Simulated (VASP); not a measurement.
Space group P6₃/mmc (No. 194); a = b = 2.266 Å, c = 3.561 Å, α = β = 90.00°, γ = 120.00°

```tsv
atom	site	symmetry	x	y	z
Be	2c	-6m2	0.3333	0.6667	0.2500
```

Method: r2SCAN meta-GGA, VASP's PBE PAW potentials (set 64) (plane waves; VASP). Settings: 480 eV cut-off, 18×18×10 Γ-centred mesh, first-order Methfessel-Paxton smearing of 0.10 eV, potentials Be.

Each relaxation starts from this cell; other phases were not tried. The starting cell is near zero mean pressure, but its c/a ratio is not relaxed at this level: it is held too short along c (about 2 GPa of compression) and too wide in the plane (about 1 GPa of tension). The change in c/a on relaxation therefore isn't an effect of pressure alone.

### Question
The cell is relaxed at 10 GPa. What happens?

### Answer
The volume per atom goes from 7.92 to 7.37 Å³ (-6.9 %), and the cell becomes a = 2.2051 Å, b = 2.2051 Å, c = 3.4994 Å, α = 90.00°, β = 90.00°, γ = 120.00°, space group P6_3/mmc.

### Question
The cell is relaxed at 20 GPa. What happens?

### Answer
The volume per atom goes from 7.92 to 6.95 Å³ (-12.2 %), and the cell becomes a = b = 2.161 Å, c = 3.436 Å, α = β = 90.00°, γ = 120.00°, space group P6_3/mmc.

Failed runs are left out, and for metals the shear rows, which the mesh's noise covers.

The compound is Be in the hcp structure.
